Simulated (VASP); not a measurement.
# La2Au (P6/mmm) in VASP: further runs

One crystal, La2Au, is run at these levels: PBE; tasks: single point, relaxation of cell and atoms.

All numbers are computed with VASP 6.6.1; they aren't measurements. Logs are shortened: lines on timing, memory, paths and dates and some standing lists are left out, and cuts for length are marked.

## Step 1: The cell of the first run

Symmetry: P6/mmm, No. 191, hexagonal system. Conventional cell: a = 4.251 Å, b = 4.251 Å, c = 4.531 Å, α = 90.00°, β = 90.00°, γ = 120.00°. La (site symmetry -6m2) is surrounded by 3 La at 2.45 Å. Au (site symmetry 6/mmm) has 12 La at 3.34 Å as nearest neighbours.

The cell was built by a generator and needn't be a form met in nature.

## Step 2: Single point, PBE (species swapped into the TiB2 type (P6/mmm, No. 191))

INCAR reads:

```
SYSTEM = La2Au
ALGO = Fast
EDIFF = 1E-7
ENCUT = 520
GGA = PE
ISIF = 2
ISMEAR = 0
LASPH = .TRUE.
LCHARG = .FALSE.
LREAL = .FALSE.
LWAVE = .FALSE.
NBANDS = 24
NELM = 100
PREC = Accurate
SIGMA = 0.1
```

KPOINTS reads:

```
k-points
0
G
  6 6 4
  0 0 0
```

POSCAR reads:

```
La2Au
1.0
    4.2511311000      0.0000000000      0.0000000000
   -2.1255655500      3.6815875300      0.0000000000
    0.0000000000      0.0000000000      4.5306850900
La Au
2 1
Direct
    0.3333333300      0.6666666700      0.5000000000
    0.6666666700      0.3333333300      0.5000000000
    0.0000000000      0.0000000000      0.0000000000
```

Potentials or basis: VASP PAW PBE potentials, release 64 (La, Au).

Started as:

```
$ cat potpaw_PBE.64/La/POTCAR potpaw_PBE.64/Au/POTCAR > POTCAR
$ mpirun -np 1 vasp_std > vasp.out
```

OUTCAR:

```text
SYSTEM = La2Au
   EDIFF = 1E-7
   ENCUT = 520
   GGA = PE
   ISIF = 2
   ISMEAR = 0
   LASPH = .TRUE.
   LREAL = .FALSE.
   NELM = 100
   PREC = Accurate

 ion  position               nearest neighbor table
   1  0.333  0.667  0.500-   2 2.45   2 2.45   2 2.45   3 3.34   3 3.34   3 3.34   3 3.34   3 3.34
                             3 3.34
   2  0.667  0.333  0.500-   1 2.45   1 2.45   1 2.45   3 3.34   3 3.34   3 3.34   3 3.34   3 3.34
                             3 3.34
   3  0.000  0.000  0.000-   1 3.34   2 3.34   1 3.34   2 3.34   2 3.34   2 3.34   1 3.34   1 3.34
                             2 3.34   2 3.34   1 3.34   1 3.34

  LATTYP: Found a hexagonal cell.
 ALAT       =     4.2511311000
 C/A-ratio  =     1.0657599080

  Lattice vectors:

 A1 = (   4.2511311000,   0.0000000000,   0.0000000000)
 A2 = (  -2.1255655500,   3.6815875300,   0.0000000000)
 A3 = (   0.0000000000,   0.0000000000,   4.5306850900)

Analysis of symmetry for initial positions (statically):
=====================================================================
 Subroutine PRICEL returns:
 Original cell was already a primitive cell.

 Routine SETGRP: Setting up the symmetry group for a
 hexagonal supercell.

 Subroutine GETGRP returns: Found 24 space group operations
 (whereof 24 operations were pure point group operations)
 out of a pool of 24 trial point group operations.

The static configuration has the point symmetry D_6h.

Analysis of symmetry for dynamics (positions and initial velocities):
=====================================================================
 Subroutine PRICEL returns:
 Original cell was already a primitive cell.

 Routine SETGRP: Setting up the symmetry group for a
 hexagonal supercell.

 Subroutine GETGRP returns: Found 24 space group operations
 (whereof 24 operations were pure point group operations)
 out of a pool of 24 trial point group operations.

The dynamic configuration has the point symmetry D_6h.

 Subroutine INISYM returns: Found 24 space group operations
 (whereof 24 operations are pure point group operations),
 and found     1 'primitive' translations

----------------------------------------------------------------------------------------

                                     Primitive cell

  volume of cell :      70.9094

  direct lattice vectors                    reciprocal lattice vectors
     4.251131100  0.000000000  0.000000000     0.235231513  0.135810977  0.000000000
    -2.125565550  3.681587530  0.000000000     0.000000000  0.271621954  0.000000000
     0.000000000  0.000000000  4.530685090     0.000000000  0.000000000  0.220717172

  length of vectors
     4.251131100  4.251131102  4.530685090     0.271621954  0.271621954  0.220717172

  position of ions in fractional coordinates (direct lattice)
     0.333333330  0.666666670  0.500000000
     0.666666670  0.333333330  0.500000000
     0.000000000  0.000000000  0.000000000

  ion indices of the primitive-cell ions
   primitive index   ion index
                 1           1
                 2           2
                 3           3

----------------------------------------------------------------------------------------

 KPOINTS: k-points

Automatic generation of k-mesh.
 Grid dimensions read from file:
 generate k-points for:    6    6    4

 Generating k-lattice:

  Cartesian coordinates                     Fractional coordinates (reciprocal lattice)
     0.039205252  0.022635163  0.000000000     0.166666667  0.000000000  0.000000000
     0.000000000  0.045270326  0.000000000     0.000000000  0.166666667  0.000000000
     0.000000000  0.000000000  0.055179293     0.000000000  0.000000000  0.250000000

  Length of vectors
     0.045270326  0.045270326  0.055179293

  Shift w.r.t. Gamma in fractional coordinates (k-lattice)
     0.000000000  0.000000000  0.000000000

 Subroutine IBZKPT returns following result:
 ===========================================

 Found     21 irreducible k-points:

 Following reciprocal coordinates:
            Coordinates               Weight
  0.000000  0.000000  0.000000      1.000000
  0.166667 -0.000000  0.000000      6.000000
  0.333333 -0.000000  0.000000      6.000000
  0.500000 -0.000000  0.000000      3.000000
  0.166667  0.166667  0.000000      6.000000
  0.333333  0.166667  0.000000     12.000000
[... 13 lines left out ...]
  0.333333  0.166667  0.500000     12.000000
  0.333333  0.333333  0.500000      2.000000
   k-points           NKPTS =     21   k-points in BZ     NKDIM =     21   number of bands    NBANDS=     24
   number of dos      NEDOS =    301   number of ions     NIONS =      3
   total plane-waves  NPLWV =  36864
   dimension x,y,z NGX =    32 NGY =   32 NGZ =   36
   dimension x,y,z NGXF=    64 NGYF=   64 NGZF=   72
   ions per type =               2   1
   NGX,Y,Z   is equivalent  to a cutoff of  12.51, 12.51, 13.21 a.u.
   NGXF,Y,Z  is equivalent  to a cutoff of  25.03, 25.03, 26.42 a.u.
 SYSTEM =  La2Au
   PREC   = accura    normal or accurate (medium, high low for compatibility)
   ISTART =      0    job   : 0-new  1-cont  2-samecut
   ICHARG =      2    charge: 1-file 2-atom 10-const
   ISPIN  =      1    spin polarized calculation?
   LNONCOLLINEAR =      F non collinear calculations
   LSORBIT =      F    spin-orbit coupling
   LASPH  =      T    aspherical Exc in radial PAW
   ENCUT  =  520.0 eV  38.22 Ry    6.18 a.u.   7.90  7.90  8.42*2*pi/ulx,y,z
   NELM   =    100;   NELMIN=  2; NELMDL= -5     # of ELM steps
   EDIFF  = 0.1E-06   stopping-criterion for ELM
   LREAL  =      F    real-space projection
   EDIFFG = 0.1E-05   stopping-criterion for IOM
   NSW    =      0    number of steps for IOM
   IBRION =     -1    ionic relax: 0-MD 1-quasi-New 2-CG
   NFREE  =      0    steps in history (QN), initial steepest desc. (CG)
   ISIF   =      2    stress and relaxation
   ISYM   =      2    0-nonsym 1-usesym 2-fastsym
   POTIM  = 0.5000    time-step for ionic-motion
   TEBEG  =    0.0;   TEEND  =   0.0 temperature during run
   PSTRESS=    0.0 pullay stress
   NELECT =      33.0000    total number of electrons
   NUPDOWN=      -1.0000    fix difference up-down
   EMIN   =  10.00;   EMAX   =-10.00  energy-range for DOS
   EFERMI =   0.00;   METHOD = LEGACY
   ISMEAR =     0;   SIGMA  =   0.10  broadening in eV -4-tet -1-fermi 0-gaus
   EFERMI_NEDOS =   21; number of points for ismear=-14 and -15
   IALGO  =     68    algorithm
   IMIX   =      4    mixing-type and parameters
     AMIX     =   0.40;   BMIX     =  1.00
     AMIX_MAG =   1.60;   BMIX_MAG =  1.00
  volume/ion in A,a.u.               =      23.64       159.51
  Fermi-wavevector in a.u.,A,eV,Ry     =   1.268659  2.397418 21.898525  1.609496
  Thomas-Fermi vector in A             =   2.401742
   LORBIT       =      0    0 simple, 1 ext, 2 COOP (PROOUT), +10 PAW based schemes
   GGA     = PE    functional components
   LHFCALC =     F    Hartree Fock is set to
   AEXX    =    0.0000 exact exchange contribution
   IVDW    =     0    specifies the selected vdW correction
   LEPSILON=     F    determine dielectric tensor
   LRPA    =     F    only Hartree local field effects (RPA)
 non-spin polarized calculation
 RMM-DIIS sequential band-by-band and
 Gauss-broadening in eV      SIGMA  =   0.10
  energy-cutoff  :      520.00
  volume of cell :       70.91
 maximum number of plane-waves:      1938
 NGX is ok and might be reduce to    32
   NGX = 15   NGY = 15   NGZ = 17

 number of electron      33.0000000 magnetization

 Free energy of the ion-electron system (eV)
  ---------------------------------------------------
  ext. energy  EPLUGINS =         0.00000000
  ---------------------------------------------------
  free energy    TOTEN  =        -8.57920744 eV

  energy without entropy =       -8.56827487  energy(sigma->0) =       -8.57374115

 E-fermi :  10.1953     XC(G=0): -11.1453

 val. band max:       10.1444665125   @ k =   0.0000   0.0000   0.2500
 cond. band min:      10.1992782699   @ k =   0.3333  -0.0000   0.0000
 fundamental gap:      0.0548117574
 Fermi energy:        10.1952559731

 k-point     1 :       0.0000    0.0000    0.0000
  band No.  band energies     occupation
      1     -24.0725      2.00000
      2     -19.5761      2.00000
      3      -9.5302      2.00000
      4      -9.5302      2.00000
      5      -7.0167      2.00000
      6      -3.7091      2.00000
[... 16 lines left out ...]
     23      13.3318      0.00000
     24      13.4286      0.00000

 k-point     2 :       0.1667   -0.0000    0.0000
  band No.  band energies     occupation
      1     -23.8871      2.00000
      2     -19.9985      2.00000
      3      -9.6947      2.00000
      4      -9.0515      2.00000
      5      -6.8653      2.00000
      6      -3.9653      2.00000
[... 16 lines left out ...]
     23      13.0566      0.00000
     24      13.1026      0.00000

 k-point     3 :       0.3333   -0.0000    0.0000
  band No.  band energies     occupation
      1     -23.3811      2.00000
      2     -20.9259      2.00000
      3      -9.9835      2.00000
      4      -8.1441      2.00000
      5      -6.4573      2.00000
      6      -4.5772      2.00000
[... 16 lines left out ...]
     23      12.5883      0.00000
     24      12.9746      0.00000
[... 433 lines left out ...]
 k-point    20 :       0.3333    0.1667    0.5000
  band No.  band energies     occupation
      1     -22.9379      2.00000
      2     -21.5449      2.00000
      3     -10.2823      2.00000
      4      -7.1814      2.00000
      5      -6.2474      2.00000
      6      -5.1649      2.00000
[... 16 lines left out ...]
     23      12.8506      0.00000
     24      13.1034      0.00000

 k-point    21 :       0.3333    0.3333    0.5000
  band No.  band energies     occupation
      1     -22.2856      2.00000
      2     -22.2856      2.00000
      3     -10.4809      2.00000
      4      -5.7223      2.00000
      5      -5.7223      2.00000
      6      -5.6377      2.00000
[... 16 lines left out ...]
     23      12.8366      0.00000
     24      12.9380      0.00000

------------------------ aborting loop because EDIFF is reached ----------------------------------------

  FORCE on cell =-STRESS in cart. coord.  units (eV):
  Direction    XX          YY          ZZ          XY          YZ          ZX
  --------------------------------------------------------------------------------------
  -------------------------------------------------------------------------------------
  Total       25.3822740     25.3822741     -4.2793367     -0.0000000     -0.0000000      0.0000000
  in kB      573.5055235    573.5055243    -96.6904407     -0.0000000     -0.0000000      0.0000000
  external PRESSURE =     350.1068691 kB  Pullay stress =       0.0000000 kB

 VOLUME and BASIS-vectors are now :
 -----------------------------------------------------------------------------
  energy-cutoff  :      520.00
  volume of cell :       70.91
      direct lattice vectors                 reciprocal lattice vectors
     4.251131100  0.000000000  0.000000000     0.235231513  0.135810977  0.000000000
    -2.125565550  3.681587530  0.000000000     0.000000000  0.271621954  0.000000000
     0.000000000  0.000000000  4.530685090     0.000000000  0.000000000  0.220717172

 POSITION                                       TOTAL-FORCE (eV/Angst)
 -----------------------------------------------------------------------------------
     -0.00000      2.45439      2.26534        -0.000000     -0.000000      0.000000
      2.12557      1.22720      2.26534         0.000000      0.000000     -0.000000
      0.00000      0.00000      0.00000        -0.000000      0.000000      0.000000
 -----------------------------------------------------------------------------------
    total drift:                               -0.000000      0.000000     -0.000000

  FREE ENERGIE OF THE ION-ELECTRON SYSTEM (eV)
  ---------------------------------------------------
  free  energy   TOTEN  =        -8.5792074391 eV

  energy  without entropy=       -8.5682748675  energy(sigma->0) =       -8.57374115
```

It took 1.8 min on 1 thread of Intel Xeon Platinum 8488C (Sapphire Rapids), shared host; peak memory 0.22 GiB.

What came out:

* Free energy: -8.5792 eV
* Pressure: 35.0 GPa
* Band gap on the k mesh: none (metal or under the smearing width)

Levels at points of the mesh, in eV from the Fermi level:
```tsv
k point	band 12	band 13	band 14	band 15	band 16	band 17	band 18	band 19	band 20	band 21
(0.00, 0.00, 0.00)	-4.31	-4.00	-4.00	-0.20	-0.20	0.61	1.44	2.12	2.54	2.79
(0.50, 0.00, 0.00)	-3.96	-3.63	-3.23	-1.57	-0.99	-0.53	0.20	0.39	1.99	2.21
(0.00, 0.00, 0.50)	-3.93	-3.93	-2.80	-1.54	0.20	0.20	1.12	1.42	1.42	1.44
(0.50, 0.00, 0.50)	-4.02	-3.71	-3.37	-2.74	-1.67	-0.33	2.20	2.20	2.39	2.42
```

Caveat: the pressure on the cell as given is tens of GPa. Spin-orbit coupling is left out, which matters for the levels of Au, La.

(Part 1 of 2 ends here.)
